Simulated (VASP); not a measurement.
Computed with rev-vdW-DF2, VASP's PBE PAW potentials (set 64) (plane waves; VASP).

Input for VASP

**INCAR**
```
AGGAC=0.0
ALGO=Normal
EDIFF=1E-7
EDIFFG=-0.01
ENCUT=520
GGA=MK
IBRION=2
ISIF=4
ISMEAR=1
LASPH=.True.
LCHARG=.False.
LMAXMIX=4
LREAL=.False.
LUSE_VDW=.True.
LWAVE=.False.
NELM=100
NSW=30
PARAM1=0.1234568
PARAM2=0.7114
PREC=Accurate
SIGMA=0.1
SYSTEM=TiS2
ZAB_VDW=-1.8867
```

**KPOINTS**
```
kpoints
0
G
 10 10 6
0 0 0
```

**POSCAR**
```
TiS2
1
    1.6572898866    -2.8705106430     0.0000000000
    1.6572898866     2.8705106430     0.0000000000
    0.0000000000     0.0000000000     5.5755530816
Ti S
1 2
Direct
  0.0000000000   0.0000000000   0.0000000000
  0.3333330000   0.6666670000   0.2509534971
  0.6666670000   0.3333330000   0.7490465029
```

POTCAR, in this order: Ti_sv S (PBE.64 set). Program: vasp_std.

Output of the run:

**OSZICAR**
```
       N       E                     dE             d eps       ncg     rms          rms(c)
DAV:   1     0.212479419964E+03    0.21248E+03   -0.11998E+04  2304   0.153E+03
DAV:   2     0.428883696610E+01   -0.20819E+03   -0.20636E+03  2464   0.389E+02
DAV:   3    -0.176708103698E+02   -0.21960E+02   -0.21407E+02  3648   0.110E+02
DAV:   4    -0.182661759425E+02   -0.59537E+00   -0.59508E+00  2832   0.189E+01
DAV:   5    -0.182922327246E+02   -0.26057E-01   -0.26056E-01  3744   0.345E+00    0.159E+01
DAV:   6    -0.158994714818E+02    0.23928E+01   -0.36970E+01  3080   0.519E+01    0.109E+01
DAV:   7    -0.151523967871E+02    0.74707E+00   -0.17563E+01  3240   0.317E+01    0.614E+00
DAV:   8    -0.149916578860E+02    0.16074E+00   -0.33853E+00  2952   0.151E+01    0.284E+00
DAV:   9    -0.149322003281E+02    0.59458E-01   -0.49680E-01  3104   0.600E+00    0.557E-01
DAV:  10    -0.149325367605E+02   -0.33643E-03   -0.15660E-02  2592   0.111E+00    0.323E-01
DAV:  11    -0.149341288615E+02   -0.15921E-02   -0.13427E-02  3600   0.857E-01    0.317E-01
DAV:  12    -0.149326126037E+02    0.15163E-02   -0.89377E-03  3392   0.694E-01    0.621E-02
DAV:  13    -0.149326531229E+02   -0.40519E-04   -0.13604E-04  2600   0.103E-01    0.400E-02
DAV:  14    -0.149326307466E+02    0.22376E-04   -0.11382E-04  3528   0.850E-02    0.824E-03
DAV:  15    -0.149326306144E+02    0.13219E-06   -0.39858E-06  2616   0.151E-02    0.495E-03
DAV:  16    -0.149326305276E+02    0.86762E-07   -0.35964E-07  2976   0.394E-03
   1 F= -.14932631E+02 E0= -.14932455E+02  d E =-.149326E+02
       N       E                     dE             d eps       ncg     rms          rms(c)
DAV:   1    -0.149588190984E+02   -0.26188E-01   -0.32388E+00  2304   0.890E+00    0.855E-01
DAV:   2    -0.149703597346E+02   -0.11541E-01   -0.14830E-01  2672   0.282E+00    0.603E-01
DAV:   3    -0.149694880022E+02    0.87173E-03   -0.13428E-02  3408   0.977E-01    0.329E-01
DAV:   4    -0.149691616277E+02    0.32637E-03   -0.29574E-03  2976   0.368E-01    0.266E-01
DAV:   5    -0.149690823796E+02    0.79248E-04   -0.13033E-03  2784   0.275E-01    0.510E-02
DAV:   6    -0.149690703126E+02    0.12067E-04   -0.22019E-04  2408   0.108E-01    0.373E-02
DAV:   7    -0.149690705481E+02   -0.23553E-06   -0.10147E-05  2904   0.298E-02    0.181E-02
DAV:   8    -0.149690705900E+02   -0.41890E-07   -0.91255E-07  2864   0.741E-03
   2 F= -.14969071E+02 E0= -.14969050E+02  d E =-.364401E-01
       N       E                     dE             d eps       ncg     rms          rms(c)
DAV:   1    -0.149707099693E+02   -0.16394E-02   -0.58348E-01  2304   0.376E+00    0.399E-01
DAV:   2    -0.149728230322E+02   -0.21131E-02   -0.27176E-02  2680   0.120E+00    0.258E-01
DAV:   3    -0.149726544775E+02    0.16855E-03   -0.27322E-03  3408   0.431E-01    0.132E-01
DAV:   4    -0.149725891430E+02    0.65335E-04   -0.57815E-04  3000   0.164E-01    0.113E-01
DAV:   5    -0.149725726581E+02    0.16485E-04   -0.23985E-04  2696   0.115E-01    0.230E-02
DAV:   6    -0.149725704416E+02    0.22166E-05   -0.37238E-05  2408   0.442E-02    0.146E-02
DAV:   7    -0.149725703037E+02    0.13783E-06   -0.17824E-06  3016   0.126E-02    0.706E-03
DAV:   8    -0.149725703013E+02    0.24197E-08   -0.12997E-07  1608   0.293E-03
   3 F= -.14972570E+02 E0= -.14972616E+02  d E =-.399398E-01
       N       E                     dE             d eps       ncg     rms          rms(c)
DAV:   1    -0.149955816072E+02   -0.23011E-01   -0.10232E+00  2304   0.116E+01    0.976E-01
DAV:   2    -0.149908395383E+02    0.47421E-02   -0.22067E-01  2584   0.357E+00    0.892E-01
DAV:   3    -0.149813179397E+02    0.95216E-02   -0.86661E-02  3000   0.229E+00    0.332E-01
DAV:   4    -0.149790713218E+02    0.22466E-02   -0.97078E-03  2840   0.723E-01    0.126E-01
DAV:   5    -0.149790146389E+02    0.56683E-04   -0.68501E-04  2600   0.227E-01    0.531E-02
DAV:   6    -0.149790085027E+02    0.61362E-05   -0.88966E-05  2968   0.826E-02    0.199E-02
DAV:   7    -0.149790076147E+02    0.88803E-06   -0.15193E-05  2672   0.349E-02    0.831E-03
DAV:   8    -0.149790076882E+02   -0.73558E-07   -0.23174E-06  2656   0.128E-02    0.318E-03
DAV:   9    -0.149790076910E+02   -0.27458E-08   -0.19295E-07  2008   0.425E-03
   4 F= -.14979008E+02 E0= -.14979051E+02  d E =-.643739E-02
       N       E                     dE             d eps       ncg     rms          rms(c)
DAV:   1    -0.150022696240E+02   -0.23262E-01   -0.13116E+00  2304   0.132E+01    0.109E+00
DAV:   2    -0.149950521557E+02    0.72175E-02   -0.26823E-01  2552   0.394E+00    0.976E-01
DAV:   3    -0.149842612186E+02    0.10791E-01   -0.10364E-01  3000   0.251E+00    0.376E-01
DAV:   4    -0.149813529969E+02    0.29082E-02   -0.13128E-02  2904   0.816E-01    0.140E-01
DAV:   5    -0.149812697954E+02    0.83202E-04   -0.92247E-04  2560   0.254E-01    0.600E-02
DAV:   6    -0.149812635515E+02    0.62439E-05   -0.10952E-04  3024   0.903E-02    0.212E-02
DAV:   7    -0.149812624127E+02    0.11388E-05   -0.19270E-05  2720   0.372E-02    0.935E-03
DAV:   8    -0.149812625121E+02   -0.99376E-07   -0.36131E-06  2672   0.144E-02    0.389E-03
DAV:   9    -0.149812625039E+02    0.82491E-08   -0.32552E-07  2664   0.511E-03
   5 F= -.14981263E+02 E0= -.14981326E+02  d E =-.869220E-02
       N       E                     dE             d eps       ncg     rms          rms(c)
DAV:   1    -0.149815505539E+02   -0.28804E-03   -0.15890E-02  2304   0.145E+00    0.123E-01
DAV:   2    -0.149814584796E+02    0.92074E-04   -0.33041E-03  2584   0.443E-01    0.105E-01
DAV:   3    -0.149813290072E+02    0.12947E-03   -0.11821E-03  2984   0.271E-01    0.405E-02
DAV:   4    -0.149812949324E+02    0.34075E-04   -0.14575E-04  2872   0.877E-02    0.153E-02
DAV:   5    -0.149812940666E+02    0.86581E-06   -0.10621E-05  2616   0.272E-02    0.595E-03
DAV:   6    -0.149812940546E+02    0.11989E-07   -0.13467E-06  2976   0.101E-02    0.220E-03
DAV:   7    -0.149812940236E+02    0.31084E-07   -0.28273E-07  2176   0.468E-03
   6 F= -.14981294E+02 E0= -.14981355E+02  d E =-.872372E-02
```

### OUTCAR
```
------------------------ aborting loop because EDIFF is reached ----------------------------------------
  FORCE on cell =-STRESS in cart. coord.  units (eV):
  Direction    XX          YY          ZZ          XY          YZ          ZX
  --------------------------------------------------------------------------------------
  Total        0.8265952      0.8265955      0.8234304     -0.0000000      0.0000000      0.0000000
  in kB       24.9647876     24.9647952     24.8692038     -0.0000000      0.0000000      0.0000000
  external PRESSURE =      24.9329289 kB  Pullay stress =       0.0000000 kB
  volume of cell :       53.05
      direct lattice vectors                 reciprocal lattice vectors
     1.674559538 -2.900422643 -0.000000000     0.298585980 -0.172388669 -0.000000000
     1.674559538  2.900422643  0.000000000     0.298585980  0.172388669  0.000000000
     0.000000000 -0.000000000  5.461145106     0.000000000 -0.000000000  0.183111780
  FREE ENERGIE OF THE ION-ELECTRON SYSTEM (eV)
  ---------------------------------------------------
  free  energy   TOTEN  =       -14.9812940236 eV

  energy  without entropy=      -14.9814768762  energy(sigma->0) =      -14.98135497

 reached required accuracy - stopping structural energy minimisation
```
(Selected blocks of OUTCAR.)

CONTCAR:
```
TiS2
   1.00000000000000
     1.6745595381655589   -2.9004226433887639   -0.0000000000000000
     1.6745595381655589    2.9004226433887639    0.0000000000000000
     0.0000000000000000   -0.0000000000000000    5.4611451059719309
  Ti              S
     1     2
Direct
     0.0000000000000000    0.0000000000000000    0.0000000000000000
     0.3333330000000032    0.6666669999999968    0.2623119408691649
     0.6666669999999968    0.3333330000000032    0.7376880591308350
```

The compound is TiS2 in the 1T layered structure. This cell is one point of a volume scan, at 0.94 of the reference volume. Symmetry was kept, so distortions that lower it aren't found.
